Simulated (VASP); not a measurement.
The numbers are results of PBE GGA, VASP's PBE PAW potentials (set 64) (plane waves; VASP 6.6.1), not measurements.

VASP input:

**POSCAR**
```
ZrCu
1.0
  3.2526600000   0.0000000000   0.0000000000
  0.0000000000   3.2526600000   0.0000000000
  0.0000000000   0.0000000000   3.2526600000
Zr Cu
1 1
Cartesian
  1.6263300000   1.6263300000   1.6263300000
  0.0000000000   0.0000000000   0.0000000000
```

### INCAR
```
! general
SYSTEM =ZrCu
PREC   =Accurate
ENCUT  =520
LREAL  =.FALSE.
LASPH  =.TRUE.

! electronic loop
EDIFF  =1E-6
NELM   =100
ALGO   =Normal
LMAXMIX=4

! smearing
ISMEAR =1
SIGMA  =0.1

! functional
GGA    =PE

! ions
ISIF   =2

! output
LWAVE  =.FALSE.
LCHARG =.FALSE.
```

**KPOINTS**
```
Automatic mesh
0
Gamma
10 10 10
0 0 0
```

POTCAR, in this order: Zr_sv Cu_pv (PBE.64 set). Program: vasp_std.

Output

### OSZICAR
```
       N       E                     dE             d eps       ncg     rms          rms(c)
DAV:   1     0.288202448842E+03    0.28820E+03   -0.19003E+04  2272   0.191E+03
DAV:   2     0.114204568463E+01   -0.28706E+03   -0.28310E+03  2084   0.538E+02
DAV:   3    -0.135979369249E+02   -0.14740E+02   -0.14302E+02  3256   0.118E+02
DAV:   4    -0.142853654378E+02   -0.68743E+00   -0.68402E+00  2614   0.167E+01
DAV:   5    -0.143076104878E+02   -0.22245E-01   -0.22237E-01  2746   0.250E+00    0.178E+01
DAV:   6    -0.157762448493E+02   -0.14686E+01   -0.61118E+01  2254   0.108E+02    0.236E+01
DAV:   7    -0.126857797428E+02    0.30905E+01   -0.93359E+00  2158   0.447E+01    0.507E+00
DAV:   8    -0.125660009398E+02    0.11978E+00   -0.28835E+00  2932   0.208E+01    0.310E+00
DAV:   9    -0.125026770299E+02    0.63324E-01   -0.47786E-01  2528   0.904E+00    0.684E-01
DAV:  10    -0.125048175354E+02   -0.21405E-02   -0.21120E-02  2154   0.159E+00    0.251E-01
DAV:  11    -0.125045743557E+02    0.24318E-03   -0.17200E-03  2440   0.567E-01    0.983E-02
DAV:  12    -0.125045031447E+02    0.71211E-04   -0.31579E-04  3080   0.188E-01    0.336E-02
DAV:  13    -0.125044976798E+02    0.54649E-05   -0.57405E-05  2506   0.990E-02    0.256E-03
DAV:  14    -0.125044976142E+02    0.65596E-07   -0.21819E-06  1726   0.139E-02
   1 F= -.12504498E+02 E0= -.12504836E+02  d E =0.101514E-02
```

OUTCAR:
```
------------------------ aborting loop because EDIFF is reached ----------------------------------------
  FORCE on cell =-STRESS in cart. coord.  units (eV):
  Direction    XX          YY          ZZ          XY          YZ          ZX
  --------------------------------------------------------------------------------------
  Total        0.2843816      0.2843816      0.2843816      0.0000000      0.0000000     -0.0000000
  in kB       13.2402473     13.2402473     13.2402473      0.0000000      0.0000000     -0.0000000
  external PRESSURE =      13.2402473 kB  Pullay stress =       0.0000000 kB
  volume of cell :       34.41
      direct lattice vectors                 reciprocal lattice vectors
     3.252660000  0.000000000  0.000000000     0.307440679  0.000000000  0.000000000
     0.000000000  3.252660000  0.000000000     0.000000000  0.307440679  0.000000000
     0.000000000  0.000000000  3.252660000     0.000000000  0.000000000  0.307440679
 POSITION                                       TOTAL-FORCE (eV/Angst)
 -----------------------------------------------------------------------------------
      1.62633      1.62633      1.62633         0.000000      0.000000      0.000000
      0.00000      0.00000      0.00000         0.000000      0.000000      0.000000
 -----------------------------------------------------------------------------------
    total drift:                                0.000000      0.000000     -0.000000
  FREE ENERGIE OF THE ION-ELECTRON SYSTEM (eV)
  ---------------------------------------------------
  free  energy   TOTEN  =       -12.5044976142 eV

  energy  without entropy=      -12.5055127493  energy(sigma->0) =      -12.50483599
```
(Selected blocks of OUTCAR.)

The structure comes from a computed database's ZrCu entry (Pm-3m); how it stands against other phases isn't given here. The cell was not relaxed at this level. The run is one of a series of settings (ENCUT = 520, POTCAR Zr_sv Cu_pv (PBE.64 set) against the base run), some of them coarse on purpose. The electron count is odd and the run is not spin-polarised, which forces a metal.
